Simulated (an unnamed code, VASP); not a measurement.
# Cross-check of GeS2 (1T-GeS2, 1 layer) between VASP and the unnamed code

One calculation is typed for both programs; each brings its own data sets. How far apart do they land? Of the first pair: The structure shown is the start of the unnamed-code relaxation below; VASP solves that cell, so the two are compared at the walk's first step.

Program: the unnamed code. Level of theory: plane waves, with VASP 6.6.1 beside it; PBE. Results are calculated unless marked as measured.

## (1) The starting structure

The cell holds 3 atoms: 2 S and 1 Ge. Its edges and angles: a = 3.450 Å, b = 3.450 Å, c = 23.789 Å, α = 90.0°, β = 90.0°, γ = 120.0°. Vacuum lies along c.

## (2) the unnamed code: relaxation, PBE

The unnamed code runs on its default PAW (the set named soft_2) files.

The two programs are compared at the cell with which this relaxation starts, whose forces are those of its first step.

File input.yaml:

```yaml
crystal:
  lattice:
    - [3.45, 0.0, 0.0]
    - [-1.725, 2.9877876431, 0.0]
    - [0.0, 0.0, 23.788854382]
  atoms:
    - { symbol: S, position: [0.6666666667, 0.3333333333, 0.462401418] }
    - { symbol: Ge, position: [0.0, 0.0, 0.5] }
    - { symbol: S, position: [0.3333333333, 0.6666666667, 0.537598582] }
kpoints:
  mp_grid: { grid: [12, 12, 1] }
hamiltonian:
  xc: pbe
scf:
  occupations: { method: fermi_dirac, width: 0.05 }
  convergence: { dr2_threshold: 1.0e-08 }
efield:
  axis: 3
  dipole_correction: true
  ramp_position: 0.97
  ramp_width: 0.04
relax:
  f_tol: 0.01
  cell: { fix: [c, alpha, beta] }
output:
  write_potential: true
  write_density: true
  volumetric_format: npy
```

Command:

```console
$ dft run input.yaml --threads 4 --pin off --max-ram 8192MiB --backend cpu --events-out ev --progress --plain --runs-dir out
```

Numbers of over 12 decimals in the logs are rounded to 6 here.

The program printed:

```text
Warning: relax.cell: scf.convergence.dr2_threshold = 1e-8 eV is looser than the 3e-10 eV advised for a relaxation that steers and ends on the stress (1e-10 eV for each atom of the cell: 3). What an SCF threshold leaves in a stress goes as its square root, and in the free energy as the threshold itself, and one threshold admits the most on a small cell: [figures from the program's tests cut] Set scf.convergence.dr2_threshold to 3e-10 eV or tighter. The threshold is an SCF's pass mark: one that does not reach it within its budget of iterations ends unconverged, or closes short of it on a stop that the run arms, and scf.convergence.dr2_threshold's page says what that costs each kind of run
Engine: dft, x86_64-unknown-linux-gnu
Pseudopotentials: kind: paw
Pseudopotential: S, paw, valence charge 6, recommended cutoff 420 eV (normal), S.paw
Pseudopotential: Ge, paw, valence charge 14, recommended cutoff 420 eV (normal), Ge.paw
Functional definition: PBE
  parameter kappa = 0.804
  parameter beta = 0.066725
  exchange = pbe_x(kappa = kappa, mu = beta*pi^2/3)
  correlation = pbe_c(beta = beta)
Crystal: 3 atoms, lattice volume = 245.212 Å³
Basis set: ecut = 420 eV, 4735 PW (Γ), exchange–correlation on 48×48×320 points (8 copies of the dense FFT grid, shifted against one another)
Bands: 17, of which v1, the nominal top of the filled ones, is band 13 counted from 1 (12 counted from 0)
Symmetry: 6 space group operations
k-points: 19 of 144 (time reversal used)
Non-local potential: S, projectors of the file, l = 0: 2, l = 1: 2, l = 2: 2
Non-local potential: Ge, projectors of the file, l = 0: 2, l = 1: 2, l = 2: 3, l = 3: 1
PAW form: soft (Blöchl's): semilocal exchange-correlation on the pseudo side does not see the compensation charge
PAW one-centre angular grid: S, 110 points (default); XC on 64 Gauss nodes
PAW one-centre angular grid: Ge, 590 points (default); XC on 64 Gauss nodes
Initial density: superposition of atomic densities (neutral atoms: chi_scale 0, normalization atom), corrected by the library's trained network
Initial wavefunctions: pseudopotential atomic-orbital guess
Functional: x = pbe(κ = 0.804, μ = 0.219515), c = pbe(β = 0.066725)
SCF iter   1: F=—  HF=-6096.414962 eV  |F-HF|=—  |Δ(HF+E_count)|=         —  Δρ=2.54e-3  dr2=1.17e-2  ethr=1.77e-3  p=-0.000 e·Å  D=-6.45e-6 V/Å  ΔV_dip=0.00 eV  dr2_dipole=2.93e-11  V_vac-E_F(+/−)=5.06/5.06 eV  ⟨swp⟩=10.1  Hψ=2469  notcnv=0
efield: sawtooth ramp at fractional position 0.9700 (set: `efield.ramp_position`, or a place that a band, a saddle search or an elastic batch's reference lends), width 0.0400; the density the first Hamiltonian is built on has a dipole p = -0.000 e·Å; the dipole correction subtracts the counter field D = -6.45e-6 V/Å, which shifts the + side's vacuum level by +0.00 eV against the − side's; the planar-averaged density in the ramp window peaks in size at 8.4e-6 e/Å³
preconditioner: auto → none  [insulator: Δε(μ)=1.251 eV  Ē_g=11.551 eV  σ=0.050 eV  W_gap=1.00  n_scr=14 (ndim 8)  ℏωp=9.5 eV  f_vac=0.761  D(μ)=0.00/eV (n_scr^D=0)  ε∞_Penn≈1.7]
SCF iter   2: F=—  HF=-6096.409912 eV  |F-HF|=—  |Δ(HF+E_count)|=   5.05e-3  Δρ=9.27e-4  dr2=1.64e-3  ethr=4.51e-5  p=-0.000 e·Å  D=-3.17e-6 V/Å  ΔV_dip=0.00 eV  dr2_dipole=3.37e-10  V_vac-E_F(+/−)=5.06/5.06 eV  ⟨swp⟩=2.8  Hψ=826  notcnv=0
SCF iter   3: F=—  HF=-6096.410646 eV  |F-HF|=—  |Δ(HF+E_count)|=   7.33e-4  Δρ=3.69e-4  dr2=5.50e-4  ethr=6.29e-6  p=-0.000 e·Å  D=-1.84e-5 V/Å  ΔV_dip=0.00 eV  dr2_dipole=4.18e-9  V_vac-E_F(+/−)=5.14/5.14 eV  ⟨swp⟩=2.9  Hψ=599  notcnv=0
SCF iter   4: F=—  HF=-6096.410838 eV  |F-HF|=—  |Δ(HF+E_count)|=   1.92e-4  Δρ=9.81e-5  dr2=1.25e-5  ethr=2.12e-6  p=0.000 e·Å  D=1.28e-5 V/Å  ΔV_dip=-0.00 eV  dr2_dipole=1.03e-8  V_vac-E_F(+/−)=5.12/5.12 eV  ⟨swp⟩=2.4  Hψ=478  notcnv=0
SCF iter   5: F=—  HF=-6096.410918 eV  |F-HF|=—  |Δ(HF+E_count)|=   8.00e-5  Δρ=1.80e-5  dr2=2.60e-6  ethr=4.82e-8  p=-0.000 e·Å  D=-1.21e-4 V/Å  ΔV_dip=0.00 eV  dr2_dipole=3.72e-7  V_vac-E_F(+/−)=5.12/5.12 eV  ⟨swp⟩=2.5  Hψ=614  notcnv=0
SCF iter   6: F=—  HF=-6096.410890 eV  |F-HF|=—  |Δ(HF+E_count)|=   2.76e-5  Δρ=1.44e-5  dr2=3.50e-6  ethr=1.00e-8  p=0.000 e·Å  D=1.32e-4 V/Å  ΔV_dip=-0.00 eV  dr2_dipole=5.58e-7  V_vac-E_F(+/−)=5.12/5.12 eV  ⟨swp⟩=2.5  Hψ=599  notcnv=0
SCF iter   7: F=—  HF=-6096.410890 eV  |F-HF|=—  |Δ(HF+E_count)|=   4.81e-7  Δρ=6.20e-6  dr2=9.88e-8  ethr=1.00e-8  p=0.000 e·Å  D=9.95e-6 V/Å  ΔV_dip=-0.00 eV  dr2_dipole=6.52e-9  V_vac-E_F(+/−)=5.12/5.12 eV  ⟨swp⟩=2.9  Hψ=541  notcnv=0
[...]
relax step   6: F+E_penalty+E_count = -6099.70950631 eV  Δ(F+E_penalty+E_count) = -9.916e-4 eV  max|allowed force component| = 1.824e-2 eV/Å  Δτ_max = 0.0063 Å  P = -0.047 GPa  Ω = 245.011 Å³  energy of the carried Pulay correction = +8.994e-6 eV  fix = [c, alpha, beta]  reactions: c -0.031 GPa  (7 SCF iters, accepted)
[...]
relax step   7: F+E_penalty+E_count = -6099.70962078 eV  Δ(F+E_penalty+E_count) = -1.145e-4 eV  max|allowed force component| = 3.044e-4 eV/Å  Δτ_max = 0.0007 Å  P = -0.000 GPa  Ω = 244.549 Å³  energy of the carried Pulay correction = +2.971e-5 eV  fix = [c, alpha, beta]  reactions: c +0.003 GPa  (7 SCF iters, accepted)
[...]
relax step   8: F+E_penalty+E_count = -6099.70959970 eV  Δ(F+E_penalty+E_count) = +2.108e-5 eV  max|allowed force component| = 2.946e-4 eV/Å  Δτ_max = 0.0000 Å  P = -0.003 GPa  Ω = 244.549 Å³  fix = [c, alpha, beta]  reactions: c +0.001 GPa  stress off target by 4.16e-3 GPa on what of the cell is left free  SCF on the basis re-selected at this cell (its energy is not comparable with the rows above)  (4 SCF iters)
basis re-selected at this cell: Δ(F+E_penalty+E_count) = +2.108e-5 eV, ΔP = -0.003 GPa vs the last step (what re-selecting the basis moved, of the pressure what is left beyond the Pulay correction that the steps carried, after the strain that the cell walked since its last selection, with what the two solves' SCF thresholds leave and, on support functions, any second-order correction that the steps lacked; it is no m [...]
SCF converged after 4 iterations
Free energy (F): -6099.709600 eV
Harris-Foulkes:  -6099.709600 eV  (|F-HF|=6.81e-9)
Internal energy: -6099.709559 eV  (E = F + TS)
E sigma→0 (E₀):  -6099.709579 eV
Entropy (-TS):   -0.000041 eV (-0.014 meV/atom)
Fermi energy:    -2.941861 eV
Dipole field:    D = -0.000016 V/Å  (p = -0.000021 e·Å, saw-weighted, corrected)
Work function:   Φ+ = 6.0726 eV   Φ− = 6.0723 eV
Levels:          The Fermi level and band energies are counted from a zero that moves with the ramp; work functions are not
--- Per-component energies (eV) ---
  E_band       = -415.667824
  E_kinetic    = 323.759809
  E_local      = -19386.016418  (includes V_loc(G=0)·N_el)
  E_nonlocal   = 478.325674
  E_hartree    = 9366.821833
  E_xc         = -268.480187
  E_vxc        = -237.914480  (∫ρ·V_xc dr)
  E_paw        = -3223.296566  (= ΣΔE_a)
  E_vpaw       = -327.463986  (= ΣTr[D̂ρ^β])
  E_aug_tail   = 0.000329  (compensation charges beyond the density's cutoff)
  E_efield     = 0.000000  (sawtooth field / dipole correction)
  E_vefield    = 0.000098  (∫n·V_field dr)
  E_ewald      = 6609.175967
  E_smearing   = -0.000041  (= −TS)
  E_closure    = -0.000000  (closes the sum)
  Σ components = -6099.709600   (vs F -6099.709600, Δ=0.00e0)
--- Forces (eV/Å), atoms counted from 1 ---
  atom   1  S      0.00000000    -0.00000000    -0.00026036
  atom   2  Ge     0.00000000     0.00000000    -0.00003218
  atom   3  S      0.00000000     0.00000000     0.00029569
  max |Σ_I F_I| component: 3.14e-6 eV/Å
--- Stress (GPa, compression-positive) ---
       -0.004160       0.000000       0.000000
        0.000000      -0.004160       0.000000
        0.000000       0.000000       0.000594
  P = ⅓ Tr σ = -0.0026 GPa (-0.026 kbar)
--- Band table (eV; the first three rows and the last of 19) ---
  k-point 0: bands = [... 9 lower, -3.8788, -3.8788, -3.5290, -3.5290, -1.1146, 0.6737, 1.5413, 1.5413]
  k-point 1: bands = [... 9 lower, -4.4423, -4.2300, -3.8636, -3.3776, -0.7407, 1.0626, 1.5790, 1.7342]
  k-point 2: bands = [... 9 lower, -4.7782, -4.7183, -4.3402, -3.3404, -0.6962, 1.3602, 2.2030, 2.4199]
  k-point 18: bands = [... 9 lower, -7.6282, -7.2551, -4.2609, -4.2609, -1.2181, 2.7868, 2.7868, 3.9098]
--- Relaxed structure (7 steps of the walk, 7 accepted, 1 SCFs on fresh bases) ---
  F+E_penalty+E_count = -6099.70959970 eV   max|allowed force component| = 2.946e-4 eV/Å   (the final SCF, on the basis selected at the relaxed cell)
  cell:  # Å, volume = 244.5489 Å³
    - [3.445330, -1.7282623391662777e-19, 0]
    - [-1.722665, 2.983743, 0]
    - [0, 0, 23.788854382]
  atoms:
    - { symbol: S, position: [0.666667, 0.333333, 0.441298] }
    - { symbol: Ge, position: [0, 0, 0.500000] }
    - { symbol: S, position: [0.333333, 0.666667, 0.558702] }
```

Elapsed: 8.1 s, on 4 threads of Intel Xeon 6975P-C (Granite Rapids), shared host; peak memory 0.55 GiB.

The column dr2 measures how far the density is from self-consistency, as an energy; F and HF (Harris–Foulkes) agree once it is small.

## (3) VASP: single point, PBE, start cell, pair 1

The same cell, functional, mesh and smearing now go to VASP, with its own data sets.

Lines of VASP's logs that name or quote its potential files are left out.

File INCAR:

```
SYSTEM = GeS2
PREC = Accurate
ENCUT = 410
EDIFF = 1E-06
NELM = 120
ISMEAR = -1
SIGMA = 0.05
LREAL = .FALSE.
ALGO = Normal
GGA = PE
NBANDS = 19
LORBIT = 11
LWAVE = .FALSE.
LCHARG = .FALSE.
ISIF = 2
LDIPOL = .TRUE.
IDIPOL = 3
DIPOL = 0.5 0.5 0.5
LVHAR = .TRUE.
LASPH = .TRUE.
GGA_COMPAT = .FALSE.
EFERMI = MIDGAP
NELMDL = -8
```

File POSCAR:

```
GeS2
1.0
    3.4500000000      0.0000000000      0.0000000000
   -1.7250000000      2.9877880000      0.0000000000
    0.0000000000      0.0000000000     23.7888540000
S Ge
2 1
Direct
    0.6666666667      0.3333333333      0.4624014255
    0.3333333333      0.6666666667      0.5375985745
    0.0000000000      0.0000000000      0.5000000000
```

File KPOINTS:

```
Automatic mesh
0
Gamma
12 12 1
0 0 0
```

PAW data sets: S and Ge_d (PBE family, release 64).

Command:

```console
$ mpirun -np 1 vasp_std
```

The program printed:

```text
[banner, memory and clock lines left out]
running    1 mpi-ranks, on    1 nodes
 distrk:  each k-point on    1 cores,    1 groups
 distr:  one band on    1 cores,    1 groups

 POSCAR found type information on POSCAR S Ge
 POSCAR found :  2 types and       3 ions
 LDA part: xc-table for (Slater+PW92), standard interpolation
 POSCAR, INCAR and KPOINTS ok, starting setup
 FFT: planning ... GRIDC
 FFT: planning ... GRID_SOFT
 FFT: planning ... GRID
 WAVECAR not read
 entering main loop
       N       E                     dE             d eps       ncg     rms          rms(c)
DAV:   1     0.201965462898E+03    0.20197E+03   -0.10771E+04   805   0.121E+03
DAV:   2     0.153940522683E+02   -0.18657E+03   -0.18178E+03   986   0.264E+02
DAV:   3    -0.993310453576E+01   -0.25327E+02   -0.25277E+02  1036   0.116E+02
DAV:   4    -0.106263109763E+02   -0.69321E+00   -0.69240E+00  1068   0.239E+01
DAV:   5    -0.106454698461E+02   -0.19159E-01   -0.19156E-01  1106   0.325E+00
DAV:   6    -0.106459359244E+02   -0.46608E-03   -0.46607E-03  1163   0.420E-01
DAV:   7    -0.106459550885E+02   -0.19164E-04   -0.19164E-04  1152   0.763E-02
DAV:   8    -0.106459559794E+02   -0.89088E-06   -0.89110E-06  1139   0.158E-02    0.164E+01
DAV:   9    -0.101476145873E+02    0.49834E+00   -0.84477E-01  1068   0.103E+01    0.107E+01
DAV:  10    -0.100845258158E+02    0.63089E-01   -0.76779E-01   975   0.584E+00    0.112E+00
DAV:  11    -0.100556803585E+02    0.28845E-01   -0.17530E-01   954   0.435E+00    0.733E-01
DAV:  12    -0.100563789793E+02   -0.69862E-03   -0.72587E-03   913   0.572E-01    0.538E-01
DAV:  13    -0.100563738400E+02    0.51393E-05   -0.17957E-03  1136   0.833E-01    0.514E-01
DAV:  14    -0.100561419128E+02    0.23193E-03   -0.48758E-04  1008   0.227E-01    0.407E-01
[...]
DAV:  18    -0.100563266939E+02   -0.22513E-03   -0.51495E-05   919   0.401E-02    0.130E-02
DAV:  19    -0.100563421060E+02   -0.15412E-04   -0.81974E-06  1038   0.253E-02    0.314E-02
DAV:  20    -0.100563979575E+02   -0.55852E-04   -0.16591E-06   816   0.702E-03    0.216E-02
DAV:  21    -0.100564247371E+02   -0.26780E-04   -0.16688E-06   814   0.562E-03    0.114E-02
DAV:  22    -0.100564346811E+02   -0.99440E-05   -0.41247E-07   833   0.472E-03    0.655E-03
DAV:  23    -0.100564382116E+02   -0.35305E-05   -0.19788E-07   833   0.422E-03    0.324E-03
DAV:  24    -0.100564393356E+02   -0.11240E-05   -0.59724E-08   799   0.149E-03    0.128E-03
DAV:  25    -0.100564398198E+02   -0.48424E-06   -0.21979E-08   747   0.890E-04
   1 F= -.10056440E+02 E0= -.10056440E+02  d E =-.220480E-06
```

Hardware: 1 MPI rank of Intel Xeon Platinum 8375C at 2.90GHz (Ice Lake), shared host.

[end of part 1 of 2]

[Lines on the potential files, build, host, timing and source positions are cut from VASP's logs without a mark.]

[Logs are printed without paths, hosts, clocks, repeated set-up lines and the standing remarks that a program may print on its own settings, such as how far it seeks lower states.]

[Hosts, paths, dates, database ids (printed as entryN), source tags and the programs' standing remarks are cut or masked in the printed files.]

[VASP runs that did not converge can be left out without a line of their own.]
